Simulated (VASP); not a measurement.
# SnAu (Pm-3m) in VASP: notebook

SnAu is run at these levels: r2SCAN; tasks: single point.

Everything below comes from runs of VASP 6.6.1. Logs are shortened: lines on timing, memory, paths and dates and some standing lists are left out, and cuts for length are marked.

## 1. The cell of the first run

The structure is cubic, space group Pm-3m (No. 221). Conventional cell: a = 3.516 Å, b = 3.516 Å, c = 3.516 Å, α = 90.00°, β = 90.00°, γ = 90.00°. Within 4.0 Å of Au (site symmetry m-3m) lie 8 Sn at 3.05 Å and 6 Au at 3.52 Å. Sn (site symmetry m-3m) has 8 Au at 3.05 Å and 6 Sn at 3.52 Å within 4.0 Å.

## 2. Single point, r2SCAN

Input file POSCAR:

```
SnAu
1.0
    3.5163480000      0.0000000000      0.0000000000
    0.0000000000      3.5163480000      0.0000000000
    0.0000000000      0.0000000000      3.5163480000
Au Sn
1 1
Direct
    0.0000000000      0.0000000000      0.0000000000
    0.5000000000      0.5000000000      0.5000000000
```

Input file INCAR.step1:

```
SYSTEM = SnAu
PREC = Accurate
ENCUT = 550
ISMEAR = -1
SIGMA = 0.1
LREAL = .False.
LASPH = .True.
NELM = 120
NBANDS = 20
GGA = PE
ALGO = Normal
EDIFF = 1E-5
LWAVE = .True.
LCHARG = .False.
GGA_COMPAT = .False.
```

Input file INCAR.step2:

```
SYSTEM = SnAu
PREC = Accurate
ENCUT = 550
EDIFF = 1E-6
ISMEAR = -1
SIGMA = 0.1
LREAL = .False.
LASPH = .True.
NELM = 120
ALGO = Normal
ISIF = 2
LWAVE = .False.
LCHARG = .False.
METAGGA = R2SCAN
LMIXTAU = .True.
NBANDS = 20
ISTART = 1
GGA_COMPAT = .False.
```

Input file KPOINTS:

```
Automatic mesh
0
Gamma
  5 5 5
  0 0 0
```

Potentials or basis: VASP PAW PBE potentials, release 64 (Au, Sn_d).

On the command line:

```console
$ cat potpaw_PBE.64/Au/POTCAR potpaw_PBE.64/Sn_d/POTCAR > POTCAR
$ cp INCAR.step1 INCAR
$ mpirun -np 1 vasp_std > vasp.out
$ cp INCAR.step2 INCAR
$ mpirun -np 1 vasp_std > vasp.out
```

OUTCAR:

```text
SYSTEM = SnAu
   PREC = Accurate
   ENCUT = 550
   EDIFF = 1E-6
   ISMEAR = -1
   LREAL = .False.
   LASPH = .True.
   NELM = 120
   ISIF = 2
   METAGGA = R2SCAN
   ISTART = 1

 ion  position               nearest neighbor table
   1  0.000  0.000  0.000-   2 3.05   2 3.05   2 3.05   2 3.05   2 3.05   2 3.05   2 3.05   2 3.05

   2  0.500  0.500  0.500-   1 3.05   1 3.05   1 3.05   1 3.05   1 3.05   1 3.05   1 3.05   1 3.05

  LATTYP: Found a simple cubic cell.
 ALAT       =     3.5163480000

  Lattice vectors:

 A1 = (   3.5163480000,   0.0000000000,   0.0000000000)
 A2 = (   0.0000000000,   3.5163480000,   0.0000000000)
 A3 = (   0.0000000000,   0.0000000000,   3.5163480000)

Analysis of symmetry for initial positions (statically):
=====================================================================
 Subroutine PRICEL returns:
 Original cell was already a primitive cell.

 Routine SETGRP: Setting up the symmetry group for a
 simple cubic supercell.

 Subroutine GETGRP returns: Found 48 space group operations
 (whereof 48 operations were pure point group operations)
 out of a pool of 48 trial point group operations.

The static configuration has the point symmetry O_h .

Analysis of symmetry for dynamics (positions and initial velocities):
=====================================================================
 Subroutine PRICEL returns:
 Original cell was already a primitive cell.

 Routine SETGRP: Setting up the symmetry group for a
 simple cubic supercell.

 Subroutine GETGRP returns: Found 48 space group operations
 (whereof 48 operations were pure point group operations)
 out of a pool of 48 trial point group operations.

The dynamic configuration has the point symmetry O_h .

 Subroutine INISYM returns: Found 48 space group operations
 (whereof 48 operations are pure point group operations),
 and found     1 'primitive' translations

----------------------------------------------------------------------------------------

                                     Primitive cell

  volume of cell :      43.4786

  direct lattice vectors                    reciprocal lattice vectors
     3.516348000  0.000000000  0.000000000     0.284385960  0.000000000  0.000000000
     0.000000000  3.516348000  0.000000000     0.000000000  0.284385960  0.000000000
     0.000000000  0.000000000  3.516348000     0.000000000  0.000000000  0.284385960

  length of vectors
[... 62 lines left out ...]
   LNONCOLLINEAR =      F non collinear calculations
   LSORBIT =      F    spin-orbit coupling
   LASPH  =      T    aspherical Exc in radial PAW
   ENCUT  =  550.0 eV  40.42 Ry    6.36 a.u.   6.72  6.72  6.72*2*pi/ulx,y,z
   NELM   =    120;   NELMIN=  2; NELMDL=  0     # of ELM steps
   EDIFF  = 0.1E-05   stopping-criterion for ELM
   LREAL  =      F    real-space projection
   EDIFFG = 0.1E-04   stopping-criterion for IOM
   NSW    =      0    number of steps for IOM
   IBRION =     -1    ionic relax: 0-MD 1-quasi-New 2-CG
   NFREE  =      0    steps in history (QN), initial steepest desc. (CG)
   ISIF   =      2    stress and relaxation
   ISYM   =      2    0-nonsym 1-usesym 2-fastsym
   POTIM  = 0.5000    time-step for ionic-motion
   TEBEG  =    0.0;   TEEND  =   0.0 temperature during run
   PSTRESS=    0.0 pullay stress
   NELECT =      25.0000    total number of electrons
   NUPDOWN=      -1.0000    fix difference up-down
   EMIN   =  10.00;   EMAX   =-10.00  energy-range for DOS
   EFERMI =   0.00;   METHOD = LEGACY
   ISMEAR =    -1;   SIGMA  =   0.10  broadening in eV -4-tet -1-fermi 0-gaus
   EFERMI_NEDOS =   21; number of points for ismear=-14 and -15
   IALGO  =     38    algorithm
   IMIX   =      4    mixing-type and parameters
     AMIX     =   0.40;   BMIX     =  1.00
     AMIX_MAG =   1.60;   BMIX_MAG =  1.00
  volume/ion in A,a.u.               =      21.74       146.70
  Fermi-wavevector in a.u.,A,eV,Ry     =   1.361329  2.572538 25.214530  1.853216
  Thomas-Fermi vector in A             =   2.487914
   LORBIT       =      0    0 simple, 1 ext, 2 COOP (PROOUT), +10 PAW based schemes
   METAGGA = R2SCAN    functional components
   LHFCALC =     F    Hartree Fock is set to
   AEXX    =    0.0000 exact exchange contribution
   IVDW    =     0    specifies the selected vdW correction
   LEPSILON=     F    determine dielectric tensor
   LRPA    =     F    only Hartree local field effects (RPA)
 non-spin polarized calculation
  energy-cutoff  :      550.00
  volume of cell :       43.48
 maximum number of plane-waves:      1309
 NGX is ok and might be reduce to    28
   NGX = 13   NGY = 13   NGZ = 13

 number of electron      25.0000013 magnetization

 Free energy of the ion-electron system (eV)
  ---------------------------------------------------
  ext. energy  EPLUGINS =         0.00000000
  ---------------------------------------------------
  free energy    TOTEN  =       -75.12550629 eV

  energy without entropy =      -75.07411577  energy(sigma->0) =      -75.09981103

 E-fermi :   9.4336     XC(G=0): -12.2785

 val. band max:        9.3896567974   @ k =   0.4000   0.4000   0.0000
 cond. band min:       9.5331665777   @ k =   0.2000   0.2000   0.2000
 fundamental gap:      0.1435097803
 Fermi energy:         9.4335708832

 k-point     1 :       0.0000    0.0000    0.0000
  band No.  band energies     occupation
      1     -13.5400      2.00000
      2     -13.5400      2.00000
      3     -13.4342      2.00000
      4     -13.4342      2.00000
      5     -13.4342      2.00000
      6      -2.5542      2.00000
[... 219 lines left out ...]
     19      27.6769      0.00000
     20      27.6769      0.00000

------------------------ aborting loop because EDIFF is reached ----------------------------------------

  FORCE on cell =-STRESS in cart. coord.  units (eV):
  Direction    XX          YY          ZZ          XY          YZ          ZX
  --------------------------------------------------------------------------------------
  -------------------------------------------------------------------------------------
  Total        0.1103851      0.1103851      0.1103851     -0.0000000     -0.0000000     -0.0000000
  in kB        4.0676667      4.0676667      4.0676667     -0.0000000     -0.0000000     -0.0000000
  external PRESSURE =       4.0676667 kB  Pullay stress =       0.0000000 kB

 VOLUME and BASIS-vectors are now :
 -----------------------------------------------------------------------------
  energy-cutoff  :      550.00
  volume of cell :       43.48
      direct lattice vectors                 reciprocal lattice vectors
     3.516348000  0.000000000  0.000000000     0.284385960  0.000000000  0.000000000
     0.000000000  3.516348000  0.000000000     0.000000000  0.284385960  0.000000000
     0.000000000  0.000000000  3.516348000     0.000000000  0.000000000  0.284385960

 POSITION                                       TOTAL-FORCE (eV/Angst)
 -----------------------------------------------------------------------------------
      0.00000      0.00000      0.00000         0.000000      0.000000      0.000000
      1.75817      1.75817      1.75817         0.000000      0.000000      0.000000
 -----------------------------------------------------------------------------------
    total drift:                                0.000000      0.000000      0.000000

  FREE ENERGIE OF THE ION-ELECTRON SYSTEM (eV)
  ---------------------------------------------------
  free  energy   TOTEN  =       -75.1255062858 eV

  energy  without entropy=      -75.0741157684  energy(sigma->0) =      -75.09981103
```

OUTCAR.step1:

```text
SYSTEM = SnAu
   PREC = Accurate
   ENCUT = 550
   ISMEAR = -1
   LREAL = .False.
   LASPH = .True.
[... 435 lines left out ...]
      0.00000      0.00000      0.00000         0.000000      0.000000      0.000000
      1.75817      1.75817      1.75817         0.000000      0.000000      0.000000
 -----------------------------------------------------------------------------------
    total drift:                                0.000000      0.000000      0.000000

  FREE ENERGIE OF THE ION-ELECTRON SYSTEM (eV)
  ---------------------------------------------------
  free  energy   TOTEN  =        -7.0949917207 eV

  energy  without entropy=       -7.0409007714  energy(sigma->0) =       -7.06794625
```

OSZICAR.step1:

```text
N       E                     dE             d eps       ncg     rms          rms(c)
DAV:   1     0.206773146068E+03    0.20677E+03   -0.12678E+04   416   0.182E+03
DAV:   2     0.997326938005E+01   -0.19680E+03   -0.18844E+03   404   0.454E+02
DAV:   3    -0.715279786525E+01   -0.17126E+02   -0.16974E+02   456   0.108E+02
DAV:   4    -0.751871867089E+01   -0.36592E+00   -0.36571E+00   452   0.156E+01
DAV:   5    -0.752832846068E+01   -0.96098E-02   -0.96095E-02   476   0.274E+00    0.566E+00
DAV:   6    -0.712454646291E+01    0.40378E+00   -0.20729E+00   428   0.916E+00    0.418E+00
DAV:   7    -0.710350158740E+01    0.21045E-01   -0.62265E-02   476   0.245E+00    0.235E+00
DAV:   8    -0.709545168145E+01    0.80499E-02   -0.16308E-02   516   0.131E+00    0.158E-01
DAV:   9    -0.709501923500E+01    0.43245E-03   -0.15788E-03   540   0.491E-01    0.994E-02
DAV:  10    -0.709498986636E+01    0.29369E-04   -0.28737E-04   508   0.204E-01    0.136E-02
DAV:  11    -0.709499172068E+01   -0.18543E-05   -0.67723E-06   304   0.263E-02
   1 F= -.70949917E+01 E0= -.70679462E+01  d E =-.540909E-01
```

Run time: 44 s. Hardware: 1 thread of Intel Xeon 6975P-C, shared host; peak memory 0.17 GiB.

What came out:

| Property | Result |
| --- | --- |
| Free energy | -75.1255 eV |
| Pressure | 0.4 GPa |

Levels at points of the mesh, in eV from the Fermi level:
| k point | band 8 | band 9 | band 10 | band 11 | band 12 | band 13 | band 14 | band 15 | band 16 | band 17 |
| --- | --- | --- | --- | --- | --- | --- | --- | --- | --- | --- |
| (0.00, 0.00, 0.00) | -5.89 | -4.73 | -4.73 | -4.73 | 1.10 | 1.10 | 1.10 | 2.32 | 7.72 | 7.72 |

Caveat: the PAW data sets were made with another functional, which shifts forces and pressure a little; spin-orbit coupling is left out, which moves the levels of the heavy elements.

## 3. Single point, r2SCAN

POSCAR is that of step 2.

Input file INCAR.step1:

```
PREC     = Accurate       # precision mode
ENCUT    = 550            # plane-wave cutoff, eV
ISMEAR   = -1             # smearing method
SIGMA    = 0.1            # smearing width, eV
LREAL    = F              # projectors in reciprocal space
LASPH    = T              # aspherical terms in the spheres
NELM     = 120            # most SCF steps
NBANDS   = 20             # bands
GGA      = PE             # functional
ALGO     = Normal         # electronic algorithm
EDIFF    = 1E-5           # SCF threshold, eV
LWAVE    = T              # write WAVECAR
LCHARG   = F              # write CHGCAR
GGA_COMPAT= F
```

Input file INCAR.step2:

```
PREC     = Accurate       # precision mode
ENCUT    = 550            # plane-wave cutoff, eV
EDIFF    = 1E-6           # SCF threshold, eV
ISMEAR   = -1             # smearing method
SIGMA    = 0.1            # smearing width, eV
LREAL    = F              # projectors in reciprocal space
LASPH    = T              # aspherical terms in the spheres
NELM     = 120            # most SCF steps
ALGO     = Normal         # electronic algorithm
ISIF     = 2              # what is computed and relaxed
LWAVE    = F              # write WAVECAR
LCHARG   = T              # write CHGCAR
METAGGA  = R2SCAN         # meta-GGA
LMIXTAU  = T            
LELF     = T              # ELF
LVHAR    = T            
NBANDS   = 20             # bands
ISTART   = 1            
GGA_COMPAT= F
```

Input file KPOINTS:

```
regular mesh
0
Gamma
  5 5 5
```

Potentials or basis: VASP PAW PBE potentials, release 64 (Au, Sn_d).

On the command line:

```console
$ cat potpaw_PBE.64/Au/POTCAR potpaw_PBE.64/Sn_d/POTCAR > POTCAR
$ cp INCAR.step1 INCAR
$ mpirun -np 1 vasp_std > vasp.out
$ cp INCAR.step2 INCAR
$ mpirun -np 1 vasp_std > vasp.out
```

Run time: 44 s. Hardware: 1 thread of Intel Xeon 6975P-C, shared host; peak memory 0.17 GiB.

It converged, with:

```
Free energy : -75.1255 eV
Pressure    : 0.4 GPa
```

Levels at points of the mesh, in eV from the Fermi level:
| k point | band 9 | band 10 | band 11 | band 12 | band 13 | band 14 | band 15 | band 16 |
| --- | --- | --- | --- | --- | --- | --- | --- | --- |
| (0.00, 0.00, 0.00) | -4.73 | -4.73 | -4.73 | 1.10 | 1.10 | 1.10 | 2.32 | 7.72 |

Caveat: the PAW data sets were made with another functional, which shifts forces and pressure a little; spin-orbit coupling is left out, which moves the levels of the heavy elements.
